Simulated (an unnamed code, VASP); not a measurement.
# HfTe2: VASP beside the unnamed code, part 2 of 2

Aim: how closely do two programs agree when they are given the same cell, functional and k mesh? The cell is taken from a series of runs on this material, whose earlier steps may have relaxed, scaled, displaced or heated it; both programs get it as it stands.

VASP 6.6.1 and the unnamed code.

So far: The structure; the unnamed code: zone-centre phonons, LDA.

## 3. VASP: zone-centre phonons, LDA

Level of this step: LDA; plane waves and PAW (Hf_pv, Te) (VASP).

The same cell, functional (in two slightly different forms), mesh and smearing now go to VASP, with its own data sets.

Lines of VASP's logs that name or quote its potential files are left out.

INCAR

```
SYSTEM = HfTe2
PREC = Accurate
ENCUT = 500
EDIFF = 1E-08
NELM = 120
ISMEAR = 0
SIGMA = 0.02
LREAL = .FALSE.
ALGO = Normal
GGA = PW92
NBANDS = 17
LASPH = .TRUE.
LORBIT = 11
LWAVE = .FALSE.
LCHARG = .FALSE.
ISIF = 2
IBRION = 8
GGA_COMPAT = .FALSE.
EFERMI = MIDGAP
NELMDL = -8
KPAR = 2
```

POSCAR

```
HfTe2
1.0
    3.9539977267      0.0000000000      0.0000000000
   -1.9769988634      3.2925600749      0.0000000000
    0.0000000000      0.0000000000     31.0000000000
Hf Te
1 2
Direct
    0.3300336550      0.6600673101      0.3225806452
    0.6683165057      0.3366330115      0.3809302263
    0.6683165057      0.3366330115      0.2642310641
```

KPOINTS

```
Automatic mesh
0
Gamma
12 12 1
0 0 0
```

PAW data sets: Hf_pv and Te (LDA family, release 64).

Command:

```console
mpirun -np 2 vasp_std
```

Numbers of over 12 decimals in the logs are rounded to 6 here.

The log of the run:

```text
[banner, memory and clock lines left out]
running    2 mpi-ranks, on    1 nodes
 distrk:  each k-point on    1 cores,    2 groups
 distr:  one band on    1 cores,    1 groups

 POSCAR found type information on POSCAR HfTe
 POSCAR found :  2 types and       3 ions
|                                                                             |
|               ----> ADVICE to this user running VASP <----                  |
|                                                                             |
|     You enforced a specific xc type in the INCAR file but a different       |
|     [... a line on the potential file left out ...]
|     I HOPE YOU KNOW WHAT YOU ARE DOING!                                     |
|                                                                             |

 LDA part: xc-table for (Slater(with rela. corr.)+PW92), standard interpolation
 POSCAR, INCAR and KPOINTS ok, starting setup
 FFT: planning ... GRIDC
 FFT: planning ... GRID_SOFT
 FFT: planning ... GRID
 WAVECAR not read
 entering main loop
       N       E                     dE             d eps       ncg     rms          rms(c)
DAV:   1     0.947141620994E+02    0.94714E+02   -0.84713E+03  1838   0.861E+02
DAV:   2    -0.110975249478E+02   -0.10581E+03   -0.10394E+03  1958   0.147E+02
DAV:   3    -0.208563879914E+02   -0.97589E+01   -0.97208E+01  2193   0.448E+01
DAV:   4    -0.211077537645E+02   -0.25137E+00   -0.25109E+00  2336   0.794E+00
DAV:   5    -0.211110724031E+02   -0.33186E-02   -0.33178E-02  2326   0.954E-01
DAV:   6    -0.211111587777E+02   -0.86375E-04   -0.86370E-04  2327   0.112E-01
DAV:   7    -0.211111604191E+02   -0.16414E-05   -0.16413E-05  2342   0.166E-02
DAV:   8    -0.211111604592E+02   -0.40080E-07   -0.40019E-07  2344   0.211E-03    0.418E+01
DAV:   9    -0.201955633632E+02    0.91560E+00   -0.32819E+00  1600   0.754E+00    0.303E+01
DAV:  10    -0.201815464875E+02    0.14017E-01   -0.17847E+00  1835   0.640E+00    0.118E+01
DAV:  11    -0.200754316444E+02    0.10611E+00   -0.44545E-01  1783   0.294E+00    0.815E-01
DAV:  12    -0.200744697623E+02    0.96188E-03   -0.36702E-02  1922   0.906E-01    0.100E+00
DAV:  13    -0.200745420085E+02   -0.72246E-04   -0.58857E-03  1766   0.378E-01    0.361E-01
DAV:  14    -0.200745108056E+02    0.31203E-04   -0.92169E-04  1694   0.153E-01    0.267E-01
[...]
DAV:  27    -0.200752520763E+02   -0.33226E-06   -0.30580E-09  1622   0.282E-04    0.508E-04
DAV:  28    -0.200752532127E+02   -0.11364E-05   -0.15487E-08  1311   0.262E-04    0.602E-04
DAV:  29    -0.200752534747E+02   -0.26197E-06   -0.21426E-09  1511   0.204E-04    0.398E-04
DAV:  30    -0.200752536401E+02   -0.16539E-06   -0.18007E-10  1431   0.106E-04    0.417E-04
DAV:  31    -0.200752537655E+02   -0.12537E-06   -0.31238E-10  1389   0.834E-05    0.169E-04
DAV:  32    -0.200752537905E+02   -0.25050E-07    0.63773E-10  1322   0.471E-05    0.619E-05
DAV:  33    -0.200752538051E+02   -0.14619E-07    0.70818E-10  1204   0.347E-05    0.365E-05
DAV:  34    -0.200752538081E+02   -0.29493E-08    0.78445E-10   812   0.145E-05
   1 F= -.20075254E+02 E0= -.20075254E+02  d E =-.221990E-09
 Linear response reoptimize wavefunctions to high precision
DAV:   1    -0.200752538099E+02   -0.18599E-08    0.77668E-10  1322   0.101E-05
DAV:   2    -0.200752538100E+02   -0.47294E-10    0.78674E-10   796   0.324E-06
 Linear response DOF=           6
 Linear response progress:
  Degree of freedom:   1/  6
       N       E                     dE             d eps       ncg     rms          rms(c)
RMM:   1    -0.212338494090E+00   -0.21234E+00    0.47752E+00  2728   0.128E+01
RMM:   2    -0.221271745024E+00   -0.89333E-02   -0.38780E-02  3838   0.121E+00    0.569E-01
RMM:   3    -0.221038842616E+00    0.23290E-03   -0.22419E-03  5328   0.219E-01    0.267E-01
RMM:   4    -0.220784138421E+00    0.25470E-03   -0.20410E-04  5484   0.644E-02    0.168E-01
RMM:   5    -0.220572057917E+00    0.21208E-03   -0.33009E-05  5456   0.311E-02    0.214E-02
RMM:   6    -0.220550149788E+00    0.21908E-04   -0.10571E-07  5702   0.964E-03    0.516E-03
RMM:   7    -0.220550162948E+00   -0.13160E-07   -0.26815E-07  5791   0.318E-03    0.405E-03
RMM:   8    -0.220548831465E+00    0.13315E-05    0.35737E-06  5839   0.122E-03    0.137E-03
RMM:   9    -0.220547726676E+00    0.11048E-05    0.16694E-06  6011   0.571E-04    0.162E-04
RMM:  10    -0.220547633890E+00    0.92786E-07    0.59497E-07  5801   0.264E-04    0.402E-05
RMM:  11    -0.220547527595E+00    0.10629E-06    0.20910E-07  6081   0.140E-04    0.744E-05
RMM:  12    -0.220547478599E+00    0.48997E-07    0.19831E-07  6174   0.801E-05    0.511E-05
RMM:  13    -0.220547452082E+00    0.26517E-07    0.66245E-08  6064   0.484E-05    0.353E-05
RMM:  14    -0.220547351316E+00    0.10077E-06    0.76432E-08  5795   0.382E-05    0.341E-05
RMM:  15    -0.220547409679E+00   -0.58363E-07    0.35631E-08  5542   0.237E-05    0.130E-05
RMM:  16    -0.220547413116E+00   -0.34372E-08    0.41041E-08  4794   0.124E-05    0.152E-05
 first order change of Fermi-energy  -0.37542E-03
 force on displaced ion       1 direction 1 :  -7.000  -0.001   0.000
 Linear response progress:
  Degree of freedom:   2/  6
       N       E                     dE             d eps       ncg     rms          rms(c)
RMM:   1    -0.211546966649E+00   -0.21155E+00    0.47862E+00  1574   0.129E+01
[...]
RMM:   4    -0.262831395980E+00    0.31089E-03   -0.41085E-04  3157   0.882E-02    0.165E-01
RMM:   5    -0.262620382185E+00    0.21101E-03   -0.75024E-05  3226   0.442E-02    0.919E-02
RMM:   6    -0.262509216762E+00    0.11117E-03   -0.12309E-05  2924   0.299E-02    0.781E-03
RMM:   7    -0.262527681583E+00   -0.18465E-04   -0.82048E-05  3296   0.991E-03    0.107E-02
RMM:   8    -0.262524040564E+00    0.36410E-05    0.67507E-06  3370   0.429E-03    0.972E-03
RMM:   9    -0.262529888282E+00   -0.58477E-05    0.81656E-06  3051   0.347E-03    0.151E-03
RMM:  10    -0.262528785412E+00    0.11029E-05    0.74493E-06  3194   0.192E-03    0.220E-03
RMM:  11    -0.262528366564E+00    0.41885E-06    0.50206E-06  3413   0.984E-04    0.389E-04
RMM:  12    -0.262527114928E+00    0.12516E-05    0.35447E-06  2809   0.921E-04    0.178E-03
RMM:  13    -0.262527422715E+00   -0.30779E-06    0.19417E-06  3137   0.459E-04    0.122E-03
RMM:  14    -0.262527441770E+00   -0.19055E-07    0.19684E-06  3075   0.271E-04    0.623E-04
RMM:  15    -0.262527299026E+00    0.14274E-06    0.13290E-06  2943   0.222E-04    0.589E-05
RMM:  16    -0.262527296248E+00    0.27781E-08    0.74300E-07  3296   0.113E-04    0.242E-04
RMM:  17    -0.262527188615E+00    0.10763E-06    0.37105E-07  3181   0.806E-05    0.730E-05
RMM:  18    -0.262527140415E+00    0.48200E-07    0.18007E-07  3356   0.526E-05    0.711E-06
RMM:  19    -0.262527120342E+00    0.20073E-07    0.16823E-07  2984   0.364E-05    0.750E-06
RMM:  20    -0.262527125422E+00   -0.50793E-08    0.12528E-07  2984   0.226E-05    0.119E-05
RMM:  21    -0.262527116113E+00    0.93091E-08    0.12319E-07  2963   0.150E-05    0.141E-05
RMM:  22    -0.262527122580E+00   -0.64675E-08    0.85451E-08  2787   0.121E-05    0.129E-05
 first order change of Fermi-energy   0.36656E-03
 force on displaced ion       1 direction 3 :   0.000  -0.002 -11.707
 Linear response progress:
  Degree of freedom:   4/  6
       N       E                     dE             d eps       ncg     rms          rms(c)
RMM:   1    -0.441805851551E-01   -0.44181E-01    0.44483E-02  6169   0.103E+00
RMM:   2    -0.449522697372E-01   -0.77168E-03   -0.21710E-03  4614   0.244E-01    0.265E-01
RMM:   3    -0.450411916153E-01   -0.88922E-04   -0.27780E-04  4376   0.893E-02    0.165E-01
RMM:   4    -0.452516397298E-01   -0.21045E-03   -0.10384E-04  4215   0.530E-02    0.844E-03
RMM:   5    -0.452367081390E-01    0.14932E-04   -0.54729E-06  4650   0.136E-02    0.510E-03
RMM:   6    -0.452241793071E-01    0.12529E-04   -0.82849E-07  4547   0.494E-03    0.307E-03
RMM:   7    -0.452220554464E-01    0.21239E-05   -0.64513E-08  4817   0.142E-03    0.149E-03
RMM:   8    -0.452215058934E-01    0.54955E-06   -0.14579E-09  5001   0.443E-04    0.421E-04
RMM:   9    -0.452218030265E-01   -0.29713E-06    0.62429E-09  4877   0.157E-04    0.139E-04
RMM:  10    -0.452218501257E-01   -0.47099E-07   -0.14309E-09  4944   0.468E-05    0.309E-05
RMM:  11    -0.452218323961E-01    0.17730E-07    0.64661E-10  4850   0.136E-05    0.254E-05
RMM:  12    -0.452217999008E-01    0.32495E-07   -0.25611E-09  4353   0.998E-06    0.588E-06
RMM:  13    -0.452218024066E-01   -0.25058E-08   -0.22950E-10  4704   0.321E-06    0.933E-07
 first order change of Fermi-energy   0.39811E-03
 force on displaced ion       2 direction 1 :  -2.530   0.021  -0.004
 Linear response progress:
  Degree of freedom:   5/  6
       N       E                     dE             d eps       ncg     rms          rms(c)
RMM:   1    -0.434145049265E-01   -0.43415E-01    0.41175E-02  3563   0.102E+00
RMM:   2    -0.442833110395E-01   -0.86881E-03   -0.20877E-03  2702   0.238E-01    0.260E-01
RMM:   3    -0.443776156175E-01   -0.94305E-04   -0.24460E-04  2511   0.842E-02    0.159E-01
RMM:   4    -0.445998923074E-01   -0.22228E-03   -0.10342E-04  2448   0.519E-02    0.801E-03
RMM:   5    -0.445856494058E-01    0.14243E-04   -0.46891E-06  2688   0.132E-02    0.487E-03
RMM:   6    -0.445747769585E-01    0.10872E-04   -0.56413E-07  2634   0.478E-03    0.291E-03
RMM:   7    -0.445721433903E-01    0.26336E-05   -0.77490E-08  2879   0.141E-03    0.170E-03
RMM:   8    -0.445720194068E-01    0.12398E-06   -0.25196E-08  2791   0.503E-04    0.524E-04
RMM:   9    -0.445720316276E-01   -0.12221E-07   -0.89588E-09  2796   0.165E-04    0.112E-04
RMM:  10    -0.445721633150E-01   -0.13169E-06    0.54472E-10  2807   0.737E-05    0.308E-05
RMM:  11    -0.445721376309E-01    0.25684E-07    0.34135E-09  2714   0.257E-05    0.287E-05
RMM:  12    -0.445721107040E-01    0.26927E-07    0.23489E-09  2614   0.163E-05    0.537E-06
RMM:  13    -0.445721192628E-01   -0.85588E-08   -0.12703E-10  2591   0.128E-05    0.410E-06
 first order change of Fermi-energy   0.59055E+00
 force on displaced ion       2 direction 2 :   0.000  -1.973  -0.201
 Linear response progress:
  Degree of freedom:   6/  6
       N       E                     dE             d eps       ncg     rms          rms(c)
RMM:   1    -0.802268665987E-01   -0.80227E-01    0.61640E-02  3510   0.107E+00
RMM:   2    -0.801212225932E-01    0.10564E-03   -0.25003E-03  2786   0.256E-01    0.418E-01
RMM:   3    -0.799058537927E-01    0.21537E-03   -0.50523E-04  2476   0.106E-01    0.236E-01
RMM:   4    -0.798565482804E-01    0.49306E-04   -0.13567E-04  2416   0.527E-02    0.721E-02
RMM:   5    -0.798464362381E-01    0.10112E-04   -0.26213E-05  2550   0.240E-02    0.150E-02
RMM:   6    -0.798384195240E-01    0.80167E-05   -0.16416E-06  2622   0.733E-03    0.803E-03
RMM:   7    -0.798350103645E-01    0.34092E-05   -0.59082E-07  2672   0.348E-03    0.257E-03
RMM:   8    -0.798365860209E-01   -0.15757E-05   -0.94068E-08  2610   0.128E-03    0.199E-03
RMM:   9    -0.798382840292E-01   -0.16980E-05   -0.59251E-08  2709   0.784E-04    0.546E-04
RMM:  10    -0.798388928509E-01   -0.60882E-06   -0.19597E-08  2599   0.392E-04    0.212E-04
RMM:  11    -0.798396390517E-01   -0.74620E-06   -0.20768E-08  2633   0.327E-04    0.997E-05
RMM:  12    -0.798405066658E-01   -0.86761E-06   -0.40819E-08  2668   0.377E-04    0.138E-04
RMM:  13    -0.798407968874E-01   -0.29022E-06   -0.10220E-08  2797   0.193E-04    0.481E-05
RMM:  14    -0.798410195453E-01   -0.22266E-06   -0.27201E-09  2752   0.114E-04    0.257E-05
RMM:  15    -0.798410810572E-01   -0.61512E-07   -0.23665E-10  2788   0.113E-04    0.654E-05
RMM:  16    -0.798410760947E-01    0.49625E-08    0.17558E-09  2782   0.211E-05    0.318E-05
 first order change of Fermi-energy   0.94969E+00
 force on displaced ion       2 direction 3 :   0.000  -0.161  -8.875
 Linear response finished
```

Hardware: 2 MPI ranks of Intel Xeon 6975P-C (Granite Rapids), shared host.

From OUTCAR (step 3):

```text
ion  position               nearest neighbor table
   1  0.330  0.660  0.323-   3 2.87   2 2.87   3 2.88   2 2.88   3 2.88   2 2.88
   2  0.668  0.337  0.381-   1 2.87   1 2.88   1 2.88   3 3.62
   3  0.668  0.337  0.264-   1 2.87   1 2.88   1 2.88   2 3.62

  LATTYP: Found a base centered orthorhombic cell.
 ALAT       =     3.9539977267
 B/A-ratio  =     1.6654334688
 C/A-ratio  =     7.8401663690

 Subroutine GETGRP returns: Found  4 space group operations
 (whereof  2 operations were pure point group operations)

The static configuration has the point symmetry C_1h.
 The point group associated with its full space group is C_2v.

 Found     43 irreducible k-points:

   k-points           NKPTS =     43   k-points in BZ     NKDIM =     43   number of bands    NBANDS=     17

   dimension x,y,z NGX =    30 NGY =   28 NGZ =  240
   dimension x,y,z NGXF=    60 NGYF=   56 NGZF=  480

   ENCUT  =  500.0 eV  36.75 Ry    6.06 a.u.   7.21  7.00 56.52*2*pi/ulx,y,z

   NELECT =      22.0000    total number of electrons

 k-points in reciprocal lattice and weights: Automatic mesh
   0.00000000  0.00000000  0.00000000       0.007
   0.08333333 -0.00000000  0.00000000       0.028
   0.16666667 -0.00000000  0.00000000       0.028
   0.25000000  0.00000000  0.00000000       0.028
   0.33333333 -0.00000000  0.00000000       0.028
   0.41666667 -0.00000000  0.00000000       0.028
   0.50000000  0.00000000  0.00000000       0.014
   0.00000000  0.08333333  0.00000000       0.014
   0.08333333  0.08333333  0.00000000       0.028
[...]
0.16666667  0.41666667  0.00000000       0.014
   0.00000000  0.50000000  0.00000000       0.007

 average (electrostatic) potential at core
       1 -46.2588       2 -97.4807       3 -97.4807

  Total       -1.9151074     -0.7640823      0.0390692      0.0000000      0.0000000      0.0000000
  in kB       -7.6027708     -3.0333249      0.1551004      0.0000000      0.0000000      0.0000000
  external PRESSURE =      -3.4936651 kB  Pullay stress =       0.0000000 kB

  energy-cutoff  :      500.00
  volume of cell :      403.58
      direct lattice vectors                 reciprocal lattice vectors
     3.953997727  0.000000000  0.000000000     0.252908593  0.151857518  0.000000000
    -1.976998863  3.292560075  0.000000000     0.000000000  0.303715035  0.000000000
     0.000000000  0.000000000 31.000000000     0.000000000  0.000000000  0.032258065

 POSITION                                       TOTAL-FORCE (eV/Angst)
 -----------------------------------------------------------------------------------
     -0.00000      2.17331     10.00000         0.000000     -0.001694      0.000000
      1.97700      1.10838     11.80884        -0.000000      0.000847      0.012853
      1.97700      1.10838      8.19116        -0.000000      0.000847     -0.012853
 -----------------------------------------------------------------------------------
    total drift:                               -0.000003     -0.000445     -0.000014

 Eigenvectors and eigenvalues of the dynamical matrix
 ----------------------------------------------------

   1 f  =    5.220275 THz    32.799952 2PiTHz  174.129614 cm-1    21.589311 meV
             X         Y         Z           dx          dy          dz
     -0.000000  2.173311 10.000000    -0.000000    0.000000   -0.766937
      1.976999  1.108384 11.808837    -0.000000    0.016055    0.453482
      1.976999  1.108384  8.191163     0.000000   -0.016055    0.453482

   2 f  =    4.776658 THz    30.012626 2PiTHz  159.332154 cm-1    19.754660 meV
             X         Y         Z           dx          dy          dz
     -0.000000  2.173311 10.000000     0.000000   -0.041017   -0.000000
      1.976999  1.108384 11.808837    -0.000000    0.024520    0.706086
      1.976999  1.108384  8.191163    -0.000000    0.024520   -0.706086

   3 f  =    4.035832 THz    25.357878 2PiTHz  134.620855 cm-1    16.690851 meV
             X         Y         Z           dx          dy          dz
     -0.000000  2.173311 10.000000     0.767108   -0.000000    0.000000
      1.976999  1.108384 11.808837    -0.453622    0.000000   -0.000000
      1.976999  1.108384  8.191163    -0.453622    0.000000    0.000000

   4 f  =    3.682381 THz    23.137080 2PiTHz  122.830995 cm-1    15.229096 meV
             X         Y         Z           dx          dy          dz
     -0.000000  2.173311 10.000000    -0.000000   -0.765755   -0.000000
      1.976999  1.108384 11.808837     0.000000    0.453174   -0.037979
      1.976999  1.108384  8.191163     0.000000    0.453174    0.037979

   5 f  =    1.728479 THz    10.860356 2PiTHz   57.655863 cm-1     7.148413 meV
             X         Y         Z           dx          dy          dz
     -0.000000  2.173311 10.000000    -0.000000   -0.000000    0.000000
      1.976999  1.108384 11.808837    -0.707107    0.000000   -0.000000
      1.976999  1.108384  8.191163     0.707107   -0.000000   -0.000000

   6 f  =    1.395751 THz     8.769761 2PiTHz   46.557235 cm-1     5.772359 meV
             X         Y         Z           dx          dy          dz
     -0.000000  2.173311 10.000000    -0.000000   -0.000000   -0.017752
      1.976999  1.108384 11.808837    -0.000000   -0.706924    0.010016
      1.976999  1.108384  8.191163     0.000000    0.706924    0.010016

   7 f/i=    0.000064 THz     0.000405 2PiTHz    0.002149 cm-1     0.000266 meV
             X         Y         Z           dx          dy          dz
     -0.000000  2.173311 10.000000     0.641518   -0.000000   -0.000000
      1.976999  1.108384 11.808837     0.542427   -0.000000   -0.000000
      1.976999  1.108384  8.191163     0.542427   -0.000000   -0.000000

   8 f/i=    0.000790 THz     0.004963 2PiTHz    0.026348 cm-1     0.003267 meV
             X         Y         Z           dx          dy          dz
     -0.000000  2.173311 10.000000     0.000000   -0.000000    0.641477
      1.976999  1.108384 11.808837     0.000000   -0.000368    0.542452
      1.976999  1.108384  8.191163     0.000000    0.000368    0.542452

   9 f/i=    0.001922 THz     0.012077 2PiTHz    0.064114 cm-1     0.007949 meV
             X         Y         Z           dx          dy          dz
     -0.000000  2.173311 10.000000     0.000000    0.641823    0.000000
      1.976999  1.108384 11.808837     0.000000    0.542247   -0.000188
      1.976999  1.108384  8.191163     0.000000    0.542247    0.000188

 ELASTIC MODULI CONTR FROM IONIC RELAXATION (kBar)
 Direction    XX          YY          ZZ          XY          YZ          ZX
 --------------------------------------------------------------------------------
 XX         -40.6757     -8.1747    -92.8966      0.0000     -0.0000     -0.0000
 YY          -8.1747    -53.8600    -89.7925      0.0000     -0.0000     -0.0000
 ZZ         -92.8966    -89.7925   -309.0343      0.0000     -0.0000     -0.0000
 XY           0.0000      0.0000      0.0000    -12.3165     -0.0000      0.0000
 YZ          -0.0000     -0.0000     -0.0000     -0.0000    -21.8808      0.0000
 ZX          -0.0000     -0.0000     -0.0000      0.0000      0.0000    -34.8286
 --------------------------------------------------------------------------------
```

## 4. Side by side

Known differences besides the potentials themselves: the unnamed code cuts the interaction across the vacuum, VASP repeats the sheet without a dipole correction; the data sets hold 58 valence electrons in the unnamed code (on its PAW soft_1 files) and 22 in VASP; the cutoff is 420 eV in the unnamed code and 500 eV in VASP; VASP's log shows a relativistic correction to its local exchange, the unnamed code's none. Total energies have different zeros and are not compared.

The two programs side by side:

```tsv
quantity	unnamed code	VASP	difference
optical mode 1 (cm⁻¹)	47.6	46.6	+1.1
optical mode 2 (cm⁻¹)	58.4	57.7	+1.27 %
optical mode 3 (cm⁻¹)	123.0	122.8	+0.10 %
optical mode 4 (cm⁻¹)	134.6	134.6	-0.04 %
optical mode 5 (cm⁻¹)	158.7	159.3	-0.41 %
optical mode 6 (cm⁻¹)	175.0	174.1	+0.52 %
```

Modes are paired by rising frequency, not by their patterns, so a pair may set unlike modes beside each other; they are those without the splitting of longitudinal modes. Where the cell holds vacuum, a pressure given here is an average over it and none of the material.

## 5. Summary of results

| Property | Result |
| --- | --- |
| r.m.s. difference of the optical zone-centre modes, each program's sorted by frequency (zone-centre phonons, LDA) | 0.70 cm⁻¹ |
| difference in optical mode 2 (zone-centre phonons, LDA) | +1.3 % |

The r.m.s. difference of the optical zone-centre modes, each program's sorted by frequency is 0.70 cm⁻¹ (zone-centre phonons, LDA). The data sets hold unlike numbers of valence electrons (58 in the unnamed code and 22 in VASP), so part of the differences may come from the potentials. Among the rows given in per cent, the largest difference of the zone-centre phonons, LDA pair is in optical mode 2, +1.3 %. Such differences can come from data sets, numerical settings and the points named under the comparisons, not from the functional's error against experiment.

[Lines on the potential files, build, host, timing and source positions are cut from VASP's logs without a mark.]

[Logs are printed without paths, hosts, clocks, repeated set-up lines and the standing remarks that a program may print on its own settings, such as how far it seeks lower states.]

[Hosts, paths, dates, database ids (printed as entryN), source tags and the programs' standing remarks are cut or masked in the printed files.]

[VASP runs that did not converge can be left out without a line of their own.]
